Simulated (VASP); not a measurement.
The input files of a VASP run:

### INCAR
```
ALGO=Normal
EDIFF=1E-6
ENCUT=520
GGA=PE
ISIF=2
ISMEAR=0
LASPH=.TRUE.
LCHARG=.FALSE.
LMAXMIX=4
LREAL=.FALSE.
LWAVE=.FALSE.
NBANDS=21
NELM=100
PREC=Accurate
SIGMA=0.05
SYSTEM=KNbO3
```

File POSCAR:
```
KNbO3
4.012970
  1.0000000000   0.0000000000   0.0000000000
  0.0000000000   1.0000000000   0.0000000000
  0.0000000000   0.0000000000   1.0242513649
K Nb O
1 1 3
Cartesian
  0.5000000000   0.5000000000   0.5120744699
  0.0000000000   0.0000000000   0.0152818304
  0.5000000000   0.0000000000   0.9977642247
  0.0000000000   0.5000000000   0.9977642247
  0.0000000000   0.0000000000   0.4830881563
```

File KPOINTS:
```
Automatic
0
gamma
  5 5 5
0 0 0
```

POTCAR, in this order: K_sv Nb_sv O (PBE.64 set). Program: vasp_std.

Question: Translate this PBE calculation to Quantum ESPRESSO's pw.x.

Answer: One equivalent input (not run):
```
&CONTROL
  calculation = 'scf'
  pseudo_dir = './pseudo'
  outdir = './out'
  tprnfor = .true.
  tstress = .true.
/
&SYSTEM
  ibrav = 0
  nat = 5
  ntyp = 3
  ecutwfc = 84
  occupations = 'smearing'
  smearing = 'gaussian'
  degauss = 0.003675
  input_dft = 'pbe'
/
&ELECTRONS
  conv_thr = 7.3e-08
  electron_maxstep = 100
/
ATOMIC_SPECIES
  K 39.098 K.upf
  Nb 92.906 Nb.upf
  O 15.999 O.upf
CELL_PARAMETERS angstrom
     4.0129700    0.0000000    0.0000000
     0.0000000    4.0129700    0.0000000
     0.0000000    0.0000000    4.1102900
ATOMIC_POSITIONS crystal
  K    0.5000000  0.5000000  0.4999500
  Nb   0.0000000  0.0000000  0.0149200
  O    0.5000000  0.0000000  0.9741400
  O    0.0000000  0.5000000  0.9741400
  O    0.0000000  0.0000000  0.4716500
K_POINTS automatic
  5 5 5 0 0 0
```
What does not carry over: the potentials are each code's own (VASP's PAW set, PseudoDojo norm-conserving files in pw.x), so ENCUT and ecutwfc are chosen apart and not converted; conv_thr bounds pw.x's estimated SCF error, while EDIFF bounds the energy change between steps; the number of bands isn't carried over, since the valence differs with the files.

The structure comes from a computed database's KNbO3 entry (P4mm); how it stands against other phases isn't given here. The cell was not relaxed at this level. The run is one of a series of settings (NBANDS = 21 against the base run), some of them coarse on purpose.
